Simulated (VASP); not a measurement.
VASP runs on LaMg (space group Pmma) share one base input (LDA (Ceperley-Alder, Perdew-Zunger), plane waves, VASP's LDA PAW potentials (set 64)) and change the settings named in each case.

**KPOINTS**
```
Automatic mesh
0
Gamma
5 8 5
0 0 0
```

### INCAR
```
! general
SYSTEM  = LaMg
PREC    = Accurate
ENCUT   = 300
LREAL   = .FALSE.   ! projection in real space or not
LASPH   = .TRUE.   ! aspherical one-centre terms

! electronic loop
EDIFF   = 1E-6   ! SCF stop (eV)
NELM    = 100   ! most electronic steps
ALGO    = Normal
LMAXMIX = 6

! smearing
ISMEAR  = 0
SIGMA   = 0.05

! ions
ISIF    = 2

! output
LWAVE   = .FALSE.
LCHARG  = .FALSE.
```

**POSCAR**
```
LaMg
1
    5.6154700000     0.0000000000     0.0000000000
    0.0000000000     3.8014600000     0.0000000000
    0.0000000000     0.0000000000     5.7890100000
La Mg
2 2
Direct
  0.7500000000   0.0000000000   0.7931000000
  0.2500000000   0.0000000000   0.2069000000
  0.2500000000   0.5000000000   0.6932400000
  0.7500000000   0.5000000000   0.3067600000
```

POTCAR, in this order: La Mg (LDA.64 set). Program: vasp_std.

| change | E(σ→0) (eV/atom) | pressure (GPa) | largest force (eV/Å) | −TS (eV) |
|---|---|---|---|---|
| base run | -3.7714 | -3.14 | 0.072 | -0.0066 |
| GGA = PS, POTCAR La Mg (PBE.64 set) | -3.6116 | … | … | … |
| GGA_COMPAT = .FALSE., LNONCOLLINEAR = .TRUE., LSORBIT = .TRUE., MAGMOM = 0.0 0.0 0.0 0.0 0.0 0.0 0.0 0.0 0.0 0.0 0.0 0.0, program vasp_ncl | -3.9249 | … | … | -0.0066 |
| KPOINTS 3×4×3 Γ-centred mesh | -3.7687 | -3.54 | 0.092 | -0.0105 |

Problem. What belongs in the gaps?

Solution. 
- GGA = PS, POTCAR La Mg (PBE.64 set), pressure (GPa): -1.56
- GGA = PS, POTCAR La Mg (PBE.64 set), largest force (eV/Å): 0.077
- GGA = PS, POTCAR La Mg (PBE.64 set), −TS (eV): -0.0064
- GGA_COMPAT = .FALSE., LNONCOLLINEAR = .TRUE., LSORBIT = .TRUE., MAGMOM = 0.0 0.0 0.0 0.0 0.0 0.0 0.0 0.0 0.0 0.0 0.0 0.0, program vasp_ncl, pressure (GPa): -3.18
- GGA_COMPAT = .FALSE., LNONCOLLINEAR = .TRUE., LSORBIT = .TRUE., MAGMOM = 0.0 0.0 0.0 0.0 0.0 0.0 0.0 0.0 0.0 0.0 0.0 0.0, program vasp_ncl, largest force (eV/Å): 0.075

Energies of different potentials or functionals have different zeros.  At 300 eV the pressure can carry a Pulay error.

Left out are runs that ran out of time, are held back, or changed the cell or the kind of run, fixed moments of cells without a moment, rows past the twelfth, gaps on odd meshes, pressures of charged cells and columns that move by less than the noise.

The structure comes from a computed database's LaMg entry (Pmma); how it stands against other phases isn't given here. The cell was not relaxed at this level, forces remain on its atoms.
